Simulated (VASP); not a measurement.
Level of theory: PBE GGA with D3 dispersion (Becke-Johnson damping), VASP's PBE PAW potentials (set 64) (plane waves; VASP).

A VASP calculation is set up with these files.

**INCAR**
```
! general
SYSTEM  = Li2Se
PREC    = Accurate
ENCUT   = 520
LREAL   = .False.
LASPH   = .True.

! electronic loop
EDIFF   = 1E-7
NELM    = 100
ALGO    = Normal
LMAXMIX = 4

! smearing
ISMEAR  = -5

! functional
GGA     = PE
IVDW    = 12

! ions
ISIF    = 2

! output
LWAVE   = .False.
LCHARG  = .True.
LORBIT  = 11
NEDOS   = 601

! other
LEFG    = .True.
```

POSCAR:
```
Li2Se
1
    0.0000000000     2.9304650459     2.9304650459
    2.9304650459     0.0000000000     2.9304650459
    2.9304650459     2.9304650459     0.0000000000
Li Se
2 1
Direct
  0.2500000000   0.2500000000   0.2500000000
  0.7500000000   0.7500000000   0.7500000000
  0.0000000000   0.0000000000   0.0000000000
```

**KPOINTS**
```
Automatic mesh
0
Gamma
7 7 7
0 0 0
```

POTCAR, in this order: Li_sv Se (PBE.64 set). Program: vasp_std.

Output of the run:

### OSZICAR
```
       N       E                     dE             d eps       ncg     rms          rms(c)
DAV:   1     0.398559763183E+02    0.39856E+02   -0.59491E+03   400   0.120E+03
DAV:   2    -0.507476374793E+01   -0.44931E+02   -0.43823E+02   514   0.186E+02
DAV:   3    -0.110207835394E+02   -0.59460E+01   -0.59298E+01   672   0.548E+01
DAV:   4    -0.112718287434E+02   -0.25105E+00   -0.25080E+00   592   0.124E+01
DAV:   5    -0.112753087492E+02   -0.34800E-02   -0.34796E-02   586   0.149E+00    0.280E+00
DAV:   6    -0.111067445657E+02    0.16856E+00   -0.29180E-01   438   0.243E+00    0.177E+00
DAV:   7    -0.110919082449E+02    0.14836E-01   -0.15164E-01   548   0.192E+00    0.736E-01
DAV:   8    -0.110987910505E+02   -0.68828E-02   -0.19158E-02   512   0.966E-01    0.199E-01
DAV:   9    -0.110988852006E+02   -0.94150E-04   -0.10845E-03   552   0.193E-01    0.888E-02
DAV:  10    -0.110991469416E+02   -0.26174E-03   -0.48683E-04   436   0.141E-01    0.315E-02
DAV:  11    -0.110991518314E+02   -0.48899E-05   -0.21401E-05   538   0.357E-02    0.645E-03
DAV:  12    -0.110991561608E+02   -0.43294E-05   -0.57325E-06   448   0.173E-02    0.199E-03
DAV:  13    -0.110991561120E+02    0.48783E-07   -0.10959E-07   598   0.332E-03
   1 F= -.11947681E+02 E0= -.11947681E+02  d E =0.000000E+00
```

OUTCAR:
```
------------------------ aborting loop because EDIFF is reached ----------------------------------------
 Edisp (eV)   -0.84852
  FORCE on cell =-STRESS in cart. coord.  units (eV):
  Direction    XX          YY          ZZ          XY          YZ          ZX
  --------------------------------------------------------------------------------------
  Total      -0.02613    -0.02613    -0.02613     0.00000    -0.00000     0.00000
  in kB      -0.83168    -0.83168    -0.83168     0.00000    -0.00000     0.00000
  external pressure =       -0.83 kB  Pullay stress =        0.00 kB
  volume of cell :       50.33
      direct lattice vectors                 reciprocal lattice vectors
     0.000000000  2.930465046  2.930465046    -0.170621383  0.170621383  0.170621383
     2.930465046  0.000000000  2.930465046     0.170621383 -0.170621383  0.170621383
     2.930465046  2.930465046  0.000000000     0.170621383  0.170621383 -0.170621383
 POSITION                                       TOTAL-FORCE (eV/Angst)
 -----------------------------------------------------------------------------------
      1.46523      1.46523      1.46523        -0.000000     -0.000000     -0.000000
      4.39570      4.39570      4.39570         0.000000      0.000000      0.000000
      0.00000      0.00000      0.00000         0.000000     -0.000000      0.000000
 -----------------------------------------------------------------------------------
    total drift:                                0.000000     -0.000000      0.000000
  FREE ENERGIE OF THE ION-ELECTRON SYSTEM (eV)
  ---------------------------------------------------
  free  energy   TOTEN  =       -11.9476808365 eV

  energy  without entropy=      -11.9476808365  energy(sigma->0) =      -11.94768084

 total charge

# of ion       s       p       d       tot
------------------------------------------
    1        2.023   0.060   0.000   2.083
    2        2.023   0.060   0.000   2.083
    3        1.419   2.533   0.005   3.957
--------------------------------------------------
tot          5.464   2.653   0.005   8.122

 Electric field gradients after diagonalization (V/A^2)
 (convention: |V_zz| > |V_xx| > |V_yy|)
----------------------------------------------------------------------
 ion       V_xx      V_yy      V_zz     asymmetry (V_yy - V_xx)/ V_zz
----------------------------------------------------------------------
   1      -0.001    -0.001     0.003       0.000
   2      -0.001    -0.001     0.003       0.000
   3       0.000     0.000    -0.001       0.000
```
(Selected blocks of OUTCAR.)

The compound is Li2Se in the antifluorite structure. It was relaxed first, which changed the volume by -7 %.
